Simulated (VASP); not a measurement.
# CaBrCl (P2/m) in VASP: single point with r2SCAN

Aim: the single point of CaBrCl with r2SCAN.

Program: VASP 6.6.1. These are calculated values, not measurements. Logs are shortened: lines on timing, memory, paths and dates and some standing lists are left out, and cuts for length are marked.

## 1. The cell of the first run

It takes space group P2/m (No. 10, monoclinic). The conventional cell has a = 6.499 Å, b = 4.255 Å, c = 6.683 Å, α = 90.00°, β = 94.30°, γ = 90.00°. Ca (site symmetry 2/m) has 2 Cl at 2.75 Å and 4 Br at 2.88 Å within 3.6 Å. Ca (site symmetry 2/m) has 4 Cl at 2.76 Å and 2 Br at 2.91 Å within 3.6 Å. Within 3.6 Å of Cl (site symmetry m) lie 3 Ca at 2.75 to 2.76 Å and 1 Cl at 3.51 Å. Within 4.3 Å of Br (site symmetry m) lie 3 Ca at 2.88 to 2.91 Å and 4 Br at 3.89 to 4.25 Å and 8 Cl at 3.97 to 4.03 Å.

## 2. Single point, r2SCAN

POSCAR reads:

```
CaBrCl
1.0
    6.6834309270      0.0000000000      0.0000000000
    0.0000000000      4.2547343720      0.0000000000
    0.4872817630      0.0000000000      6.4805908290
Ca Cl Br
2 2 2
Direct
    0.5000000000      0.5000000000      0.5000000000
    0.0000000000      0.0000000000      0.0000000000
    0.1741958423      0.5000000000      0.7836528411
    0.8258041577      0.5000000000      0.2163471589
    0.6769639937      0.0000000000      0.7244322608
    0.3230360063      0.0000000000      0.2755677392
```

INCAR.step1 reads:

```
ALGO     = Normal         # electronic algorithm
EDIFF    = 1E-4           # SCF threshold, eV
ENCUT    = 520            # plane-wave cutoff, eV
GGA      = PE             # functional
ISMEAR   = 0              # smearing method
LASPH    = True           # aspherical terms in the spheres
LCHARG   = False          # write CHGCAR
LREAL    = False          # projectors in reciprocal space
LWAVE    = True           # write WAVECAR
NBANDS   = 33             # bands
NELM     = 80             # most SCF steps
PREC     = Accurate       # precision mode
SIGMA    = 0.01           # smearing width, eV
```

INCAR.step2 reads:

```
ALGO     = Normal         # electronic algorithm
EDIFF    = 1E-7           # SCF threshold, eV
ENCUT    = 520            # plane-wave cutoff, eV
ISIF     = 2              # what is computed and relaxed
ISMEAR   = 0              # smearing method
ISTART   = 1            
LASPH    = True           # aspherical terms in the spheres
LCHARG   = False          # write CHGCAR
LMIXTAU  = True         
LREAL    = False          # projectors in reciprocal space
LWAVE    = False          # write WAVECAR
METAGGA  = R2SCAN         # meta-GGA
NBANDS   = 33             # bands
NELM     = 80             # most SCF steps
PREC     = Accurate       # precision mode
SIGMA    = 0.01           # smearing width, eV
```

KPOINTS reads:

```
k-points
0
Gamma
  4 6 4
```

Potentials or basis: VASP PAW PBE potentials, release 64 (Ca_sv, Cl, Br).

Started as:

```sh
cat potpaw_PBE.64/Ca_sv/POTCAR potpaw_PBE.64/Cl/POTCAR potpaw_PBE.64/Br/POTCAR > POTCAR
cp INCAR.step1 INCAR
mpirun -np 1 vasp_std > vasp.out
cp INCAR.step2 INCAR
mpirun -np 1 vasp_std > vasp.out
```

OUTCAR:

```text
EDIFF = 1E-7
   ENCUT = 520
   ISIF = 2
   ISMEAR = 0
   ISTART = 1
   LASPH = True
   LREAL = False
   METAGGA = R2SCAN
   NELM = 80
   PREC = Accurate

 ion  position               nearest neighbor table
   1  0.500  0.500  0.500-   3 2.75   4 2.75   5 2.88   6 2.88   5 2.88   6 2.88
   2  0.000  0.000  0.000-   3 2.76   4 2.76   3 2.76   4 2.76   5 2.91   6 2.91
   3  0.174  0.500  0.784-   1 2.75   2 2.76   2 2.76
   4  0.826  0.500  0.216-   1 2.75   2 2.76   2 2.76
   5  0.677  0.000  0.724-   1 2.88   1 2.88   2 2.91
   6  0.323  0.000  0.276-   1 2.88   1 2.88   2 2.91

  LATTYP: Found a simple monoclinic cell.
 ALAT       =     6.4988845973
 B/A-ratio  =     0.6546868633
 C/A-ratio  =     1.0283966159
 COS(beta)  =    -0.0749792916

  Lattice vectors:

 A1 = (   0.4872817630,   0.0000000000,   6.4805908290)
 A2 = (   0.0000000000,   4.2547343720,   0.0000000000)
 A3 = (  -6.6834309270,   0.0000000000,   0.0000000000)

Analysis of symmetry for initial positions (statically):
=====================================================================
 Subroutine PRICEL returns:
 Original cell was already a primitive cell.

 Routine SETGRP: Setting up the symmetry group for a
 simple monoclinic supercell.

 Subroutine GETGRP returns: Found  4 space group operations
 (whereof  4 operations were pure point group operations)
 out of a pool of  4 trial point group operations.

The static configuration has the point symmetry C_2h.

Analysis of symmetry for dynamics (positions and initial velocities):
=====================================================================
 Subroutine PRICEL returns:
 Original cell was already a primitive cell.

 Routine SETGRP: Setting up the symmetry group for a
 simple monoclinic supercell.

 Subroutine GETGRP returns: Found  4 space group operations
 (whereof  4 operations were pure point group operations)
 out of a pool of  4 trial point group operations.

The dynamic configuration has the point symmetry C_2h.

 Subroutine INISYM returns: Found  4 space group operations
 (whereof  4 operations are pure point group operations),
 and found     1 'primitive' translations

----------------------------------------------------------------------------------------

                                     Primitive cell

  volume of cell :     184.2835

  direct lattice vectors                    reciprocal lattice vectors
     6.683430927  0.000000000  0.000000000     0.149623750  0.000000000 -0.011250352
     0.000000000  4.254734372  0.000000000     0.000000000  0.235032299  0.000000000
     0.487281763  0.000000000  6.480590829     0.000000000  0.000000000  0.154306918

  length of vectors
     6.683430927  4.254734372  6.498884597     0.150046116  0.235032299  0.154306918

  position of ions in fractional coordinates (direct lattice)
     0.500000000  0.500000000  0.500000000
     0.000000000  0.000000000  0.000000000
     0.174195842  0.500000000  0.783652841
     0.825804158  0.500000000  0.216347159
     0.676963994  0.000000000  0.724432261
     0.323036006  0.000000000  0.275567739

  ion indices of the primitive-cell ions
   primitive index   ion index
                 1           1
                 2           2
                 3           3
                 4           4
                 5           5
                 6           6

----------------------------------------------------------------------------------------

 KPOINTS: k-points

Automatic generation of k-mesh.
 Grid dimensions read from file:
 generate k-points for:    4    6    4

 Generating k-lattice:

  Cartesian coordinates                     Fractional coordinates (reciprocal lattice)
     0.037405938  0.000000000 -0.002812588     0.250000000  0.000000000  0.000000000
     0.000000000  0.039172050  0.000000000     0.000000000  0.166666667  0.000000000
     0.000000000  0.000000000  0.038576730     0.000000000  0.000000000  0.250000000

  Length of vectors
     0.037511529  0.039172050  0.038576730

  Shift w.r.t. Gamma in fractional coordinates (k-lattice)
     0.000000000  0.000000000  0.000000000

 Subroutine IBZKPT returns following result:
 ===========================================

 Found     40 irreducible k-points:

 Following reciprocal coordinates:
            Coordinates               Weight
  0.000000  0.000000  0.000000      1.000000
  0.250000  0.000000  0.000000      2.000000
  0.500000  0.000000  0.000000      1.000000
  0.000000  0.166667  0.000000      2.000000
  0.250000  0.166667  0.000000      4.000000
  0.500000  0.166667  0.000000      2.000000
[... 16 lines left out ...]
  0.500000  0.333333  0.250000      4.000000
 -0.250000  0.333333  0.250000      4.000000
 [... further k-points ...]
   k-points           NKPTS =     40   k-points in BZ     NKDIM =     40   number of bands    NBANDS=     33
   number of dos      NEDOS =    301   number of ions     NIONS =      6
   total plane-waves  NPLWV =  76800
   dimension x,y,z NGX =    50 NGY =   32 NGZ =   48
   dimension x,y,z NGXF=   100 NGYF=   64 NGZF=   96
   ions per type =               2   2   2
   NGX,Y,Z   is equivalent  to a cutoff of  12.44, 12.50, 12.28 a.u.
   NGXF,Y,Z  is equivalent  to a cutoff of  24.87, 25.01, 24.56 a.u.
 SYSTEM =  unknown system
   PREC   = accura    normal or accurate (medium, high low for compatibility)
   ISTART =      1    job   : 0-new  1-cont  2-samecut
   ICHARG =      0    charge: 1-file 2-atom 10-const
   ISPIN  =      1    spin polarized calculation?
   LNONCOLLINEAR =      F non collinear calculations
   LSORBIT =      F    spin-orbit coupling
   LASPH  =      T    aspherical Exc in radial PAW
   ENCUT  =  520.0 eV  38.22 Ry    6.18 a.u.  12.43  7.91 12.08*2*pi/ulx,y,z
   NELM   =     80;   NELMIN=  2; NELMDL=  0     # of ELM steps
   EDIFF  = 0.1E-06   stopping-criterion for ELM
   LREAL  =      F    real-space projection
   EDIFFG = 0.1E-05   stopping-criterion for IOM
   NSW    =      0    number of steps for IOM
   IBRION =     -1    ionic relax: 0-MD 1-quasi-New 2-CG
   NFREE  =      0    steps in history (QN), initial steepest desc. (CG)
   ISIF   =      2    stress and relaxation
   ISYM   =      2    0-nonsym 1-usesym 2-fastsym
   POTIM  = 0.5000    time-step for ionic-motion
   TEBEG  =    0.0;   TEEND  =   0.0 temperature during run
   PSTRESS=    0.0 pullay stress
   NELECT =      48.0000    total number of electrons
   NUPDOWN=      -1.0000    fix difference up-down
   EMIN   =  10.00;   EMAX   =-10.00  energy-range for DOS
   EFERMI =   0.00;   METHOD = LEGACY
   ISMEAR =     0;   SIGMA  =   0.01  broadening in eV -4-tet -1-fermi 0-gaus
   EFERMI_NEDOS =   21; number of points for ismear=-14 and -15
   IALGO  =     38    algorithm
   IMIX   =      4    mixing-type and parameters
     AMIX     =   0.40;   BMIX     =  1.00
     AMIX_MAG =   1.60;   BMIX_MAG =  1.00
  volume/ion in A,a.u.               =      30.71       207.27
  Fermi-wavevector in a.u.,A,eV,Ry     =   1.045506  1.975719 14.872286  1.093082
  Thomas-Fermi vector in A             =   2.180304
   LORBIT       =      0    0 simple, 1 ext, 2 COOP (PROOUT), +10 PAW based schemes
   METAGGA = R2SCAN    functional components
   LHFCALC =     F    Hartree Fock is set to
   AEXX    =    0.0000 exact exchange contribution
   IVDW    =     0    specifies the selected vdW correction
   LEPSILON=     F    determine dielectric tensor
   LRPA    =     F    only Hartree local field effects (RPA)
 non-spin polarized calculation
 Gauss-broadening in eV      SIGMA  =   0.01
  energy-cutoff  :      520.00
  volume of cell :      184.28
 maximum number of plane-waves:      4988
 NGX is ok and might be reduce to    50
   NGX = 25   NGY = 15   NGZ = 25

 number of electron      47.9999992 magnetization

 Free energy of the ion-electron system (eV)
  ---------------------------------------------------
  ext. energy  EPLUGINS =         0.00000000
  ---------------------------------------------------
  free energy    TOTEN  =       -67.72082050 eV

  energy without entropy =      -67.72082050  energy(sigma->0) =      -67.72082050

 E-fermi :  -0.7461     XC(G=0):  -8.3668

 val. band max:       -0.8441462461   @ k =   0.0000   0.0000   0.0000
 cond. band min:       4.5817627312   @ k =   0.0000   0.0000   0.0000
 fundamental gap:      5.4259089773
 Fermi energy:        -0.7461497887

 k-point     1 :       0.0000    0.0000    0.0000
  band No.  band energies     occupation
      1     -41.2135      2.00000
      2     -41.1032      2.00000
      3     -21.3805      2.00000
      4     -21.3646      2.00000
      5     -21.3144      2.00000
      6     -21.2572      2.00000
[... 25 lines left out ...]
     32       6.7885      0.00000
     33       6.8124      0.00000

 k-point     2 :       0.2500    0.0000    0.0000
  band No.  band energies     occupation
      1     -41.2135      2.00000
      2     -41.1032      2.00000
      3     -21.3784      2.00000
      4     -21.3638      2.00000
      5     -21.3144      2.00000
      6     -21.2581      2.00000
[... 25 lines left out ...]
     32       6.4291      0.00000
     33       7.0897      0.00000

 k-point     3 :       0.5000    0.0000    0.0000
  band No.  band energies     occupation
      1     -41.2135      2.00000
      2     -41.1032      2.00000
      3     -21.3761      2.00000
      4     -21.3630      2.00000
      5     -21.3144      2.00000
      6     -21.2591      2.00000
[... 25 lines left out ...]
     32       6.6957      0.00000
     33       6.8569      0.00000

 k-point     4 :       0.0000    0.1667    0.0000
  band No.  band energies     occupation
      1     -41.2130      2.00000
      2     -41.1027      2.00000
      3     -21.3728      2.00000
      4     -21.3630      2.00000
      5     -21.3351      2.00000
      6     -21.2561      2.00000
[... 673 lines left out ...]
     32       6.8680      0.00000
     33       7.0230      0.00000

 k-point    23 :       0.5000    0.3333    0.2500
  band No.  band energies     occupation
      1     -41.2120      2.00000
      2     -41.1018      2.00000
      3     -21.3776      2.00000
      4     -21.3627      2.00000
      5     -21.3546      2.00000
      6     -21.2881      2.00000
[... 25 lines left out ...]
     32       6.7066      0.00000
     33       7.0727      0.00000

 k-point    24 :      -0.2500    0.3333    0.2500
  band No.  band energies     occupation
      1     -41.2120      2.00000
      2     -41.1018      2.00000
      3     -21.3793      2.00000
      4     -21.3617      2.00000
      5     -21.3542      2.00000
      6     -21.2890      2.00000
[... 25 lines left out ...]
     32       6.8725      0.00000
     33       6.9886      0.00000

 [... further k-points ...]

------------------------ aborting loop because EDIFF is reached ----------------------------------------

  FORCE on cell =-STRESS in cart. coord.  units (eV):
  Direction    XX          YY          ZZ          XY          YZ          ZX
  --------------------------------------------------------------------------------------
  -------------------------------------------------------------------------------------
  Total        0.1562294      0.1126802      0.1432709      0.0000000      0.0000000     -0.0105710
  in kB        1.3582725      0.9796519      1.2456095      0.0000000      0.0000000     -0.0919056
  external PRESSURE =       1.1945113 kB  Pullay stress =       0.0000000 kB

 VOLUME and BASIS-vectors are now :
 -----------------------------------------------------------------------------
  energy-cutoff  :      520.00
  volume of cell :      184.28
      direct lattice vectors                 reciprocal lattice vectors
     6.683430927  0.000000000  0.000000000     0.149623750  0.000000000 -0.011250352
     0.000000000  4.254734372  0.000000000     0.000000000  0.235032299  0.000000000
     0.487281763  0.000000000  6.480590829     0.000000000  0.000000000  0.154306918

 POSITION                                       TOTAL-FORCE (eV/Angst)
 -----------------------------------------------------------------------------------
      3.58536      2.12737      3.24030         0.000000      0.000000      0.000000
      0.00000      0.00000      0.00000         0.000000      0.000000      0.000000
      1.54609      2.12737      5.07853        -0.000528     -0.000000     -0.004356
      5.62463      2.12737      1.40206         0.000528      0.000000      0.004356
      4.87744      0.00000      4.69475         0.000580      0.000000      0.003218
      2.29327      0.00000      1.78584        -0.000580      0.000000     -0.003218
 -----------------------------------------------------------------------------------
    total drift:                                0.000000      0.000000      0.000000

  FREE ENERGIE OF THE ION-ELECTRON SYSTEM (eV)
  ---------------------------------------------------
  free  energy   TOTEN  =       -67.7208205024 eV

  energy  without entropy=      -67.7208205024  energy(sigma->0) =      -67.72082050
```

Wall time 13 min (1 thread of Intel Xeon Platinum 8259CL at 2.50GHz (Skylake/Cascade Lake), shared host); peak memory 0.43 GiB.

Results:

| Item | Value |
| --- | --- |
| Free energy | -67.7208 eV |
| Pressure | 0.1 GPa |
| Largest force | 0.004 eV/Å |
| Band gap on the k mesh | 5.43 eV |

Forces in eV/Å, atoms in the order of the input:
```
Ca   0.000  0.000  0.000
Ca   0.000  0.000  0.000
Cl  -0.001  0.000 -0.004
Cl   0.001  0.000  0.004
Br   0.001  0.000  0.003
Br  -0.001  0.000 -0.003
```

Levels at points of the mesh, in eV from the valence-band top:
| k point | band 21 | band 22 | band 23 | band 24 | band 25 | band 26 | band 27 | band 28 |
| --- | --- | --- | --- | --- | --- | --- | --- | --- |
| (0.00, 0.00, 0.00) | -0.30 | -0.26 | -0.04 | 0.00 | 5.43 | 5.78 | 6.12 | 6.43 |
| (0.50, 0.00, 0.00) | -0.72 | -0.46 | -0.40 | -0.14 | 5.84 | 5.98 | 6.77 | 6.77 |
| (0.00, 0.50, 0.00) | -0.99 | -0.94 | -0.68 | -0.22 | 6.51 | 6.54 | 6.56 | 6.62 |
| (0.50, 0.50, 0.00) | -0.82 | -0.72 | -0.40 | -0.25 | 5.71 | 5.80 | 6.79 | 6.86 |
| (0.00, 0.00, 0.50) | -0.74 | -0.41 | -0.30 | -0.05 | 5.87 | 6.01 | 6.72 | 6.79 |
| (0.50, 0.00, 0.50) | -0.67 | -0.59 | -0.41 | -0.24 | 5.67 | 5.93 | 6.53 | 6.61 |
| (0.00, 0.50, 0.50) | -0.93 | -0.67 | -0.60 | -0.09 | 5.97 | 6.00 | 6.73 | 6.88 |
| (0.50, 0.50, 0.50) | -0.87 | -0.42 | -0.32 | -0.05 | 6.25 | 6.38 | 6.38 | 6.46 |

Caveat: the PAW data sets were made with another functional, which shifts forces and pressure a little. A k mesh can miss the band edges.
